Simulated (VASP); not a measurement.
Computed with LDA (Ceperley-Alder, Perdew-Zunger), VASP's LDA PAW potentials (set 64) (plane waves; VASP 6.6.1).

VASP ran on this input.

KPOINTS_OPT:
```
k-points along high-symmetry lines
16
Line-mode
Reciprocal
  0.000000   0.000000   0.000000 ! GAMMA
  0.500000   0.000000   0.500000 ! X

  0.500000   0.000000   0.500000 ! X
  0.625000   0.250000   0.625000 ! U

  0.375000   0.375000   0.750000 ! K
  0.000000   0.000000   0.000000 ! GAMMA

  0.000000   0.000000   0.000000 ! GAMMA
  0.500000   0.500000   0.500000 ! L

  0.500000   0.500000   0.500000 ! L
  0.500000   0.250000   0.750000 ! W

  0.500000   0.250000   0.750000 ! W
  0.500000   0.000000   0.500000 ! X
```

**POSCAR**
```
Ge
1
    0.0000000000     2.8622974207     2.8622974207
    2.8622974207     0.0000000000     2.8622974207
    2.8622974207     2.8622974207     0.0000000000
Ge
2
Direct
  0.0000000000   0.0000000000   0.0000000000
  0.2500000000   0.2500000000   0.2500000000
```

INCAR:
```
EDIFF = 1E-7   ! SCF stop (eV)
LREAL = .FALSE.   ! projection in real space or not
ISIF = 2   ! forces and stress, cell fixed
LWAVE = .TRUE.
SIGMA = 0.05   ! width (eV)
ENCUT = 400   ! plane-wave cut-off (eV)
NELM = 100
LCHARG = .FALSE.
PREC = Accurate
SYSTEM = Ge
LMAXMIX = 4
ISMEAR = 0
ALGO = Normal   ! blocked Davidson
LASPH = .TRUE.
LORBIT = 11
```

KPOINTS:
```
Automatic mesh
0
G
 9 9 9
0 0 0
```

POTCAR, in this order: Ge_d (LDA.64 set). Program: vasp_std.

The run wrote:

**OSZICAR**
```
       N       E                     dE             d eps       ncg     rms          rms(c)
DAV:   1     0.152626232515E+03    0.15263E+03   -0.13542E+04  1266   0.362E+03
DAV:   2     0.852624052370E+01   -0.14410E+03   -0.14171E+03  1268   0.485E+02
DAV:   3    -0.996251739258E+01   -0.18489E+02   -0.18393E+02  1372   0.138E+02
DAV:   4    -0.105098120186E+02   -0.54729E+00   -0.54623E+00  1446   0.277E+01
DAV:   5    -0.105187631435E+02   -0.89511E-02   -0.89502E-02  1458   0.357E+00    0.313E+00
DAV:   6    -0.104137254630E+02    0.10504E+00   -0.38951E-02  1344   0.191E+00    0.181E+00
DAV:   7    -0.103594327598E+02    0.54293E-01   -0.86258E-02  1310   0.225E+00    0.136E-01
DAV:   8    -0.103599953627E+02   -0.56260E-03   -0.47757E-03  1374   0.929E-01    0.506E-02
DAV:   9    -0.103600361867E+02   -0.40824E-04   -0.11171E-04  1448   0.124E-01    0.166E-02
DAV:  10    -0.103600322682E+02    0.39185E-05   -0.12899E-05  1626   0.505E-02    0.459E-03
DAV:  11    -0.103600322147E+02    0.53517E-07   -0.99594E-07  1310   0.891E-03
   1 F= -.10360032E+02 E0= -.10359893E+02  d E =-.278058E-03
       N       E                     dE             ncg
       N       E                     dE             ncg
       N       E                     dE             ncg
```

**OUTCAR**
```
------------------------ aborting loop because EDIFF is reached ----------------------------------------
  FORCE on cell =-STRESS in cart. coord.  units (eV):
  Direction    XX          YY          ZZ          XY          YZ          ZX
  --------------------------------------------------------------------------------------
  Total       -1.0569462     -1.0569462     -1.0569462      0.0000000      0.0000000      0.0000000
  in kB      -36.1068155    -36.1068155    -36.1068155      0.0000000      0.0000000      0.0000000
  external PRESSURE =     -36.1068155 kB  Pullay stress =       0.0000000 kB
  volume of cell :       46.90
      direct lattice vectors                 reciprocal lattice vectors
     0.000000000  2.862297421  2.862297421    -0.174684852  0.174684852  0.174684852
     2.862297421  0.000000000  2.862297421     0.174684852 -0.174684852  0.174684852
     2.862297421  2.862297421  0.000000000     0.174684852  0.174684852 -0.174684852
 POSITION                                       TOTAL-FORCE (eV/Angst)
 -----------------------------------------------------------------------------------
      0.00000      0.00000      0.00000         0.000000      0.000000      0.000000
      1.43115      1.43115      1.43115        -0.000000     -0.000000     -0.000000
 -----------------------------------------------------------------------------------
    total drift:                                0.000000      0.000000      0.000000
  FREE ENERGIE OF THE ION-ELECTRON SYSTEM (eV)
  ---------------------------------------------------
  free  energy   TOTEN  =       -10.3600322147 eV

  energy  without entropy=      -10.3597541570  energy(sigma->0) =      -10.35989319

 total charge

# of ion       s       p       d       tot
------------------------------------------
    1        1.145   1.227  10.017  12.389
    2        1.145   1.227  10.017  12.389
--------------------------------------------------
tot          2.291   2.454  20.034  24.779
```
(Selected blocks of OUTCAR.)

**OUTCAR**
```
 val. band max:        4.1228353168   @ k =   0.1111   0.0000   0.0000

 cond. band min:       4.3723532917   @ k =   0.4444   0.0000   0.0000


 Fermi energy:         4.3434951373

 k-point     1 :       0.0000    0.0000    0.0000
  band No.  band energies     occupation
      1     -20.5005      2.00000
      2     -20.5005      2.00000
      3     -20.5005      2.00000
      4     -20.4670      2.00000
      5     -20.4670      2.00000
      6     -20.2750      2.00000
      7     -20.2750      2.00000
      8     -20.2750      2.00000
      9     -20.2643      2.00000
     10     -20.2643      2.00000
     11      -8.1549      2.00000
     12       3.9277      2.00000
     13       4.3861      0.22835
     14       4.3861      0.22835
     15       4.3861      0.22835
     16       6.8959      0.00000
     17       6.8959      0.00000
     18       6.8959      0.00000

 k-point     2 :       0.1111    0.0000    0.0000
  band No.  band energies     occupation
      1     -20.5068      2.00000
      2     -20.5068      2.00000
      3     -20.4989      2.00000
      4     -20.4585      2.00000
      5     -20.4585      2.00000
      6     -20.2848      2.00000
      7     -20.2848      2.00000
      8     -20.2771      2.00000
      9     -20.2559      2.00000
     10     -20.2559      2.00000
     11      -8.0095      2.00000
     12       2.1685      2.00000
     13       4.1228      2.00000
     14       4.1228      2.00000
     15       5.1635      0.00000
     16       7.2491      0.00000
     17       7.2491      0.00000
     18       7.5245      0.00000

 k-point     3 :       0.2222    0.0000    0.0000
  band No.  band energies     occupation
      1     -20.5156      2.00000
      2     -20.5156      2.00000
      3     -20.4939      2.00000
      4     -20.4443      2.00000
      5     -20.4443      2.00000
      6     -20.2968      2.00000
      7     -20.2968      2.00000
      8     -20.2824      2.00000
      9     -20.2467      2.00000
...
```

The crystal is elemental Ge in the diamond structure. The band edges printed in OUTCAR don't mark a real gap: they leave out the partly filled bands 13 to 15 at Γ, which lie at 4.3861 eV, above the printed conduction band minimum. LDA makes this stretched cell gapless. This cell is one point of a volume scan, at 1.06 of the reference volume.
